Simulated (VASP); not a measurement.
Method: PBE GGA, VASP's PBE PAW potentials (set 64) (plane waves; VASP).

VASP ran on this input.

File POSCAR:
```
YN
1
    0.0000000000     2.4419241872     2.4419241872
    2.4419241872    -0.0000000000     2.4419241872
    2.4419241872     2.4419241872     0.0000000000
Y N
1 1
Direct
  0.0000000000   0.0000000000   0.0000000000
  0.5000000000   0.5000000000   0.5000000000
```

KPOINTS:
```
kpoints
0
G
8 8 8
```

INCAR:
```
ENCUT=600   # plane-wave cut-off (eV)
EDIFFG=-0.01   # ionic stop
LMAXMIX=4   # l cut-off of mixed one-centre charges
LREAL=F
NSW=40   # most ionic steps
PREC=Accurate
ALGO=Normal   # blocked Davidson
SYSTEM=YN
IBRION=2   # conjugate gradients
LWAVE=F
NELM=100
LCHARG=F
ISIF=3   # ions, shape and volume
EDIFF=1E-7
SIGMA=0.05   # width (eV)
PSTRESS=20
GGA=PE   # PBE
LASPH=T   # aspherical one-centre terms
ISMEAR=0
```

POTCAR, in this order: Y_sv N (PBE.64 set). Program: vasp_std.

### Question
Predict the energy per atom (σ→0) and band gap (on the k-mesh).

### Answer

- energy per atom (σ→0): -9.113 eV/atom
- band gap (on the k-mesh): 0.18 eV

### OSZICAR
```
...
DAV:  10    -0.182260473738E+02   -0.15019E-03   -0.89759E-04   864   0.294E-01    0.630E-01
DAV:  11    -0.182262892873E+02   -0.24191E-03   -0.12191E-03   812   0.378E-01    0.127E-01
DAV:  12    -0.182262649557E+02    0.24332E-04   -0.10004E-04   832   0.100E-01    0.157E-01
DAV:  13    -0.182262613809E+02    0.35748E-05   -0.13651E-05   924   0.298E-02    0.626E-02
DAV:  14    -0.182262608774E+02    0.50351E-06   -0.69099E-07   840   0.871E-03    0.245E-02
DAV:  15    -0.182262603831E+02    0.49434E-06   -0.90442E-07   844   0.819E-03    0.256E-03
DAV:  16    -0.182262604064E+02   -0.23351E-07   -0.29199E-08   400   0.181E-03
   1 F= -.17862726E+02 E0= -.17862719E+02  d E =-.178627E+02
```

The compound is YN in the rock salt structure. It was relaxed first under an external pressure of 2 GPa. F and E0 in the last line of OSZICAR include the pV term; the energy per atom doesn't.
